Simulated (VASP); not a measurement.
Computed with PBE GGA, VASP's PBE PAW potentials (set 64) (plane waves; VASP).

VASP ran on this input.

**KPOINTS**
```
Automatic mesh
0
Gamma
1 1 1
0 0 0
```

POSCAR:
```
GaZn35O36
1.0
  4.9323206973  -8.5430314063   0.0000000000
  4.9323206973   8.5430314063   0.0000000000
  0.0000000000   0.0000000000  10.5847754337
Zn O Ga
35 36 1
Cart
  1.6441052550  -0.9492247626   2.6461938584
  1.6441052550   0.9492247626   0.0000000000
  1.6441052550  -0.9492247626   7.9385815753
  1.6441052550   0.9492247626   5.2923877169
  3.2882105100   1.8984495252   2.6461938584
  3.2882154423   3.7969075934   0.0000000000
  3.2882105100   1.8984495252   7.9385815753
  3.2882154423   3.7969075934   5.2923877169
  4.9323206973   4.7461323560   2.6461938584
  4.9323206973   6.6445818811   0.0000000000
  4.9323206973   4.7461323560   7.9385815753
  4.9323206973   6.6445818811   5.2923877169
  3.2882154423  -3.7969075934   2.6461938584
  3.2882105100  -1.8984495252   0.0000000000
  3.2882154423  -3.7969075934   7.9385815753
  3.2882105100  -1.8984495252   5.2923877169
  4.9323206973  -0.9492333056   2.6461938584
  4.9323206973   0.9492333056   0.0000000000
  4.9323206973  -0.9492333056   7.9385815753
  6.5764308846   1.8984495252   2.6461938584
  6.5764259523   3.7969075934   0.0000000000
  6.5764308846   1.8984495252   7.9385815753
  6.5764259523   3.7969075934   5.2923877169
  4.9323206973  -6.6445818811   2.6461938584
  4.9323206973  -4.7461323560   0.0000000000
  4.9323206973  -6.6445818811   7.9385815753
  4.9323206973  -4.7461323560   5.2923877169
  6.5764259523  -3.7969075934   2.6461938584
  6.5764308846  -1.8984495252   0.0000000000
  6.5764259523  -3.7969075934   7.9385815753
  6.5764308846  -1.8984495252   5.2923877169
  8.2205361396  -0.9492247626   2.6461938584
  8.2205361396   0.9492247626   0.0000000000
  8.2205361396  -0.9492247626   7.9385815753
  8.2205361396   0.9492247626   5.2923877169
  1.6441052550  -0.9492247626   4.6678859663
  1.6441052550   0.9492247626   2.0216921078
  1.6441052550  -0.9492247626   9.9602736831
  1.6441052550   0.9492247626   7.3140798247
  3.2929406055   1.8927171511   4.6207625460
  3.2882154423   3.7969075934   2.0216921078
  3.2882105100   1.8984495252   9.9602736831
  3.2882154423   3.7969075934   7.3140798247
  4.9323206973   4.7461323560   4.6678859663
  4.9323206973   6.6445818811   2.0216921078
  4.9323206973   4.7461323560   9.9602736831
  4.9323206973   6.6445818811   7.3140798247
  3.2882154423  -3.7969075934   4.6678859663
  3.2882105100  -1.8984495252   2.0216921078
  3.2882154423  -3.7969075934   9.9602736831
  3.2882105100  -1.8984495252   7.3140798247
  4.9133460596  -0.9218016318   4.6387990034
  4.9323206973   0.9492333056   2.0216921078
  4.9323206973  -0.9492333056   9.9602736831
  4.9561980618   0.9469010580   7.3344661022
  6.5496138570   1.8559137718   4.6745649596
  6.5764259523   3.7969075934   2.0216921078
  6.5764308846   1.8984495252   9.9602736831
  6.5764259523   3.7969075934   7.3140798247
  4.9323206973  -6.6445818811   4.6678859663
  4.9323206973  -4.7461323560   2.0216921078
  4.9323206973  -6.6445818811   9.9602736831
  4.9323206973  -4.7461323560   7.3140798247
  6.5764259523  -3.7969075934   4.6678859663
  6.5764308846  -1.8984495252   2.0216921078
  6.5764259523  -3.7969075934   9.9602736831
  6.5764308846  -1.8984495252   7.3140798247
  8.2205361396  -0.9492247626   4.6678859663
  8.2205361396   0.9492247626   2.0216921078
  8.2205361396  -0.9492247626   9.9602736831
  8.2205361396   0.9492247626   7.3140798247
  4.9079550331   0.9863442340   5.2849254502
```

### INCAR
```
ALGO = Fast
EDIFF = 1E-5
EDIFFG = -0.03
ENCUT = 400
GGA = PE
IBRION = 2
ISIF = 2
ISMEAR = 0
ISPIN = 2
ISYM = 0
LASPH = .True.
LCHARG = .False.
LMAXMIX = 4
LORBIT = 10
LREAL = Auto
LWAVE = .True.
MAGMOM = 72*0.0139
NELECT = 641.0
NELM = 100
NELMIN = 4
NSW = 60
NUPDOWN = 1
PREC = Normal
SIGMA = 0.05
SYSTEM = GaZn35O36
```

POTCAR, in this order: Zn O Ga (PBE.64 set). Program: vasp_gam.

**Question.** What will the output report for the largest plane-wave count and the FFT grid (NGX, NGY, NGZ)?

**Answer.** 
| Quantity | Result |
|---|---|
| largest plane-wave count | 8073 |
| FFT grid (NGX, NGY, NGZ) | 48 × 48 × 54 |

The cell is a supercell with a defect, built from ZnO (wurtzite): Ga_Zn, charge -2.
